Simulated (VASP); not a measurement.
Level of theory: HSE06 screened hybrid, VASP's PBE PAW potentials (set 64) (plane waves; VASP).

VASP ran on this input.

POSCAR:
```
N atom
1
   12.0000000000     0.0000000000     0.0000000000
    0.0000000000    12.5000000000     0.0000000000
    0.0000000000     0.0000000000    13.0000000000
N
1
Direct
  0.0000000000   0.0000000000   0.0000000000
```

KPOINTS:
```
Automatic mesh
0
Gamma
1 1 1
0 0 0
```

### INCAR
```
# general
SYSTEM   = N atom
PREC     = Normal
ENCUT    = 520
LREAL    = .FALSE.   # projection in real space or not
LASPH    = .TRUE.   # aspherical one-centre terms
ISYM     = 0

# electronic loop
EDIFF    = 1E-6
NELM     = 200   # most electronic steps
ALGO     = All

# smearing
ISMEAR   = 0   # Gaussian
SIGMA    = 0.01   # width (eV)

# functional
GGA      = PE
LHFCALC  = .TRUE.
AEXX     = 0.25
HFSCREEN = 0.2
PRECFOCK = Fast

# spin
ISPIN    = 2
MAGMOM   = 3
NUPDOWN  = 3

# output
LWAVE    = .FALSE.
LCHARG   = .FALSE.
LORBIT   = 10
```

POTCAR, in this order: N (PBE.64 set). Program: vasp_gam. Read from the step before: WAVECAR.

What VASP printed:

### OSZICAR
```
       N       E                     dE             d eps       ncg     rms           ort
SDA:   1    -0.545792509606E+01   -0.54579E+01    0.00000E+00     8   0.298E-01   0.000E+00
CGA:   2    -0.546484551021E+01   -0.69204E-02   -0.69107E-02     8   0.752E-02   0.236E-03
CGA:   3    -0.546650099631E+01   -0.16555E-02   -0.16550E-02     8   0.173E-02   0.267E-04
CGA:   4    -0.546691484303E+01   -0.41385E-03   -0.41371E-03     8   0.511E-03   0.189E-05
CGA:   5    -0.546706089097E+01   -0.14605E-03   -0.14591E-03     8   0.186E-03   0.126E-06
CGA:   6    -0.546711123197E+01   -0.50341E-04   -0.50269E-04     8   0.664E-04   0.921E-06
CGA:   7    -0.546712747326E+01   -0.16241E-04   -0.16229E-04     8   0.131E-04   0.505E-06
CGA:   8    -0.546713098004E+01   -0.35068E-05   -0.35105E-05     8   0.361E-05  -0.920E-07
CGA:   9    -0.546713176040E+01   -0.78036E-06   -0.78212E-06     8   0.634E-06   0.177E-06
   1 F= -.54671318E+01 E0= -.54671318E+01  d E =-.146016E-16  mag=     3.0000
```

### OUTCAR
```
------------------------ aborting loop because EDIFF is reached ----------------------------------------
  volume of cell :     1950.00
      direct lattice vectors                 reciprocal lattice vectors
    12.000000000  0.000000000  0.000000000     0.083333333  0.000000000  0.000000000
     0.000000000 12.500000000  0.000000000     0.000000000  0.080000000  0.000000000
     0.000000000  0.000000000 13.000000000     0.000000000  0.000000000  0.076923077
 POSITION                                       TOTAL-FORCE (eV/Angst)
 -----------------------------------------------------------------------------------
      0.00000      0.00000      0.00000        -0.000001     -0.000001      0.000001
 -----------------------------------------------------------------------------------
    total drift:                               -0.000001     -0.000001      0.000001
  FREE ENERGIE OF THE ION-ELECTRON SYSTEM (eV)
  ---------------------------------------------------
  free  energy   TOTEN  =        -5.4671317604 eV

  energy  without entropy=       -5.4671317604  energy(sigma->0) =       -5.46713176

  exchange ACFDT corr.  =         0.00000000  see jH, gK, PRB 81, 115126

 total charge

# of ion       s       p       d       tot
------------------------------------------
    1        1.370   1.918   0.000   3.289

 magnetization (x)

# of ion       s       p       d       tot
------------------------------------------
    1        0.041   1.918   0.000   1.959
```
(Selected blocks of OUTCAR.)

File OUTCAR:
```
 val. band max:       -9.7652744214   @ k =   0.0000   0.0000   0.0000

 cond. band min:      -2.6829685352   @ k =   0.0000   0.0000   0.0000


 Fermi energy:        -9.7080953874

 spin component 1

 k-point     1 :       0.0000    0.0000    0.0000
  band No.  band energies     occupation
      1     -22.4970      1.00000
      2      -9.7655      1.00000
      3      -9.7653      1.00000
      4      -9.7653      1.00000
      5      -0.2519      0.00000
      6       0.5988      0.00000
      7       0.7159      0.00000
      8       0.7773      0.00000

 Fermi energy:       -16.3346859805

 spin component 2

 k-point     1 :       0.0000    0.0000    0.0000
  band No.  band energies     occupation
      1     -16.3913      1.00000
      2      -2.6830      0.00000
      3      -2.6829      0.00000
      4      -2.6828      0.00000
      5      -0.0037      0.00000
      6       0.8879      0.00000
      7       0.9240      0.00000
      8       0.9734      0.00000
```

The atom is in its quartet ground state, 2s² 2p³, with three unpaired p electrons.

The cell is a free atom in a box.
